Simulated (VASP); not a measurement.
Output of a VASP run:

**OUTCAR**
```
 ion  position               nearest neighbor table
   1  0.000  0.000  0.000-   2 2.37   2 2.37   2 2.37   2 2.37
   2  0.250  0.250  0.250-   1 2.37   1 2.37   1 2.37   1 2.37
  LATTYP: Found a face centered cubic cell.
 ALAT       =     5.4631750068
 Subroutine PRICEL returns:
 Original cell was already a primitive cell.
 Subroutine GETGRP returns: Found 24 space group operations
The static configuration has the point symmetry T_d .
The dynamic configuration has the point symmetry T_d .
 Subroutine INISYM returns: Found 24 space group operations
 Subroutine IBZKPT returns following result:
 Found     29 irreducible k-points:

 Following reciprocal coordinates:
            Coordinates               Weight
  0.000000  0.000000  0.000000      1.000000
  0.125000  0.000000  0.000000      8.000000
  0.250000  0.000000  0.000000      8.000000
  0.375000  0.000000  0.000000      8.000000
  0.500000  0.000000  0.000000      4.000000
  0.125000  0.125000  0.000000      6.000000
  0.250000  0.125000  0.000000     24.000000
  0.375000  0.125000  0.000000     24.000000
  0.500000  0.125000  0.000000     24.000000
 -0.375000  0.125000  0.000000     24.000000
 -0.250000  0.125000  0.000000     24.000000
 -0.125000  0.125000  0.000000     12.000000
  0.250000  0.250000  0.000000      6.000000
  0.375000  0.250000  0.000000     24.000000
  0.500000  0.250000  0.000000     24.000000
 -0.375000  0.250000  0.000000     24.000000
 -0.250000  0.250000  0.000000     12.000000
  0.375000  0.375000  0.000000      6.000000
  0.500000  0.375000  0.000000     24.000000
 -0.375000  0.375000  0.000000     12.000000
  0.500000  0.500000  0.000000      3.000000
  0.375000  0.250000  0.125000     24.000000
  0.500000  0.250000  0.125000     48.000000
 -0.375000  0.250000  0.125000     24.000000
  0.500000  0.375000  0.125000     24.000000
 -0.375000  0.375000  0.125000     48.000000
 -0.250000  0.375000  0.125000     24.000000
 -0.375000  0.500000  0.125000     12.000000
 -0.250000  0.500000  0.250000      6.000000
   k-points           NKPTS =     29   k-points in BZ     NKDIM =     29   number of bands    NBANDS=      8
   number of dos      NEDOS =    301   number of ions     NIONS =      2
   total plane-waves  NPLWV =  21952
   dimension x,y,z NGX =    28 NGY =   28 NGZ =   28
   dimension x,y,z NGXF=    56 NGYF=   56 NGZF=   56
   ions per type =               1   1
   PREC   = accura    normal or accurate (medium, high low for compatibility)
   ISTART =      0    job   : 0-new  1-cont  2-samecut
   ICHARG =      2    charge: 1-file 2-atom 10-const
   ISPIN  =      1    spin polarized calculation?
   LNONCOLLINEAR =      F non collinear calculations
   LSORBIT =      F    spin-orbit coupling
   INIWAV =      1    electr: 0-lowe 1-rand  2-diag
   ENCUT  =  500.0 eV  36.75 Ry    6.06 a.u.   7.04  7.04  7.04*2*pi/ulx,y,z
   NELM   =    100;   NELMIN=  2; NELMDL= -5     # of ELM steps
   EDIFF  = 0.1E-05   stopping-criterion for ELM
   LREAL  =      F    real-space projection
   NLSPLINE    = F    spline interpolate recip. space projectors
   LMAXMIX     =    4 max onsite mixed and CHGCAR
   VOSKOWN=      0    Vosko Wilk Nusair interpolation
   EDIFFG = -.2E-01   stopping-criterion for IOM
   NSW    =     40    number of steps for IOM
   NBLOCK =      1;   KBLOCK =     40    inner block; outer block
   IBRION =      2    ionic relax: 0-MD 1-quasi-New 2-CG
   NFREE  =      1    steps in history (QN), initial steepest desc. (CG)
   ISIF   =      3    stress and relaxation
   ISYM   =      2    0-nonsym 1-usesym 2-fastsym
   TEIN   =    0.0    initial temperature
   TEBEG  =    0.0;   TEEND  =   0.0 temperature during run
   SMASS  =  -3.00    Nose mass-parameter (am)
   PSTRESS=  200.0 pullay stress
   NELECT =       8.0000    total number of electrons
   EFERMI =   0.00;   METHOD = LEGACY
   ISMEAR =     0;   SIGMA  =   0.05  broadening in eV -4-tet -1-fermi 0-gaus
   IALGO  =     38    algorithm
...
```

### OSZICAR
```
       N       E                     dE             d eps       ncg     rms          rms(c)
DAV:   1     0.266543748322E+02    0.26654E+02   -0.34494E+03   488   0.775E+02
DAV:   2    -0.679563640564E+01   -0.33450E+02   -0.32044E+02   632   0.103E+02
DAV:   3    -0.778600656078E+01   -0.99037E+00   -0.99037E+00   584   0.252E+01
DAV:   4    -0.778913970851E+01   -0.31331E-02   -0.31331E-02   712   0.167E+00
DAV:   5    -0.778914135582E+01   -0.16473E-05   -0.16473E-05   560   0.353E-02    0.337E+00
DAV:   6    -0.747847717667E+01    0.31066E+00   -0.59573E-01   464   0.374E+00    0.217E+00
DAV:   7    -0.742276869324E+01    0.55708E-01   -0.26847E-01   552   0.260E+00    0.107E+00
DAV:   8    -0.742314884958E+01   -0.38016E-03   -0.60020E-03   512   0.588E-01    0.230E-01
DAV:   9    -0.742310201924E+01    0.46830E-04   -0.10285E-04   656   0.775E-02    0.122E-01
DAV:  10    -0.742313053101E+01   -0.28512E-04   -0.98366E-05   536   0.626E-02    0.112E-02
DAV:  11    -0.742312944406E+01    0.10869E-05   -0.16025E-05   576   0.201E-02    0.283E-03
DAV:  12    -0.742312962753E+01   -0.18347E-06   -0.45735E-07   352   0.500E-03
   1 F= -.23345713E+01 E0= -.23345713E+01  d E =-.233457E+01
```

### OUTCAR
```
------------------------ aborting loop because EDIFF is reached ----------------------------------------
  FORCE on cell =-STRESS in cart. coord.  units (eV):
  Direction    XX          YY          ZZ          XY          YZ          ZX
  --------------------------------------------------------------------------------------
  Total        5.0820541      5.0820541      5.0820541      0.0000000      0.0000000      0.0000000
  in kB      199.7443589    199.7443589    199.7443589      0.0000000      0.0000000      0.0000000
  external PRESSURE =      -0.2556411 kB  Pullay stress =     200.0000000 kB
  volume of cell :       40.76
      direct lattice vectors                 reciprocal lattice vectors
     0.000000000  2.731587503  2.731587503    -0.183043743  0.183043743  0.183043743
     2.731587503  0.000000000  2.731587503     0.183043743 -0.183043743  0.183043743
     2.731587503  2.731587503  0.000000000     0.183043743  0.183043743 -0.183043743
 POSITION                                       TOTAL-FORCE (eV/Angst)
 -----------------------------------------------------------------------------------
      0.00000      0.00000      0.00000         0.000000      0.000000      0.000000
      1.36579      1.36579      1.36579        -0.000000     -0.000000     -0.000000
 -----------------------------------------------------------------------------------
    total drift:                                0.000000      0.000000      0.000000
  FREE ENERGIE OF THE ION-ELECTRON SYSTEM (eV)
  ---------------------------------------------------
  free  energy   TOTEN  =        -7.4231296275 eV

  energy  without entropy=       -7.4231296275  energy(sigma->0) =       -7.42312963
  enthalpy is  TOTEN    =        -2.3345712577 eV   P V=        5.0885583699

 reached required accuracy - stopping structural energy minimisation
```
(Selected blocks of OUTCAR.)

POSCAR:
```
MgSe
1
   -0.0000000000     2.7315875034     2.7315875034
    2.7315875034     0.0000000000     2.7315875034
    2.7315875034     2.7315875034     0.0000000000
Mg Se
1 1
Direct
  0.0000000000   1.0000000000   1.0000000000
  0.2500000000   0.2500000000   0.2500000000
```

Problem. Write an INCAR and KPOINTS that could have produced this output.

Solution. One answer among several that fit: the input of the run itself, PBEsol GGA, plane waves, VASP's PBE PAW potentials (set 64).

### INCAR
```
SYSTEM = MgSe
PREC = Accurate
ENCUT = 500
EDIFF = 1E-6
NELM = 100
ALGO = Normal
LREAL = .FALSE.
LASPH = .TRUE.
ISMEAR = 0
SIGMA = 0.05
GGA = PS
LMAXMIX = 4
LWAVE = .FALSE.
LCHARG = .FALSE.
IBRION = 2
ISIF = 3
NSW = 40
EDIFFG = -0.02
PSTRESS = 200
```

File KPOINTS:
```
Regular mesh
0
gamma
  8 8 8
```

POTCAR, in this order: Mg Se (PBE.64 set). Program: vasp_std.

The structure was generated: MgSe was put into the zinc blende type (F-43m), which need not be its known phase. It was relaxed first under an external pressure of 20 GPa.
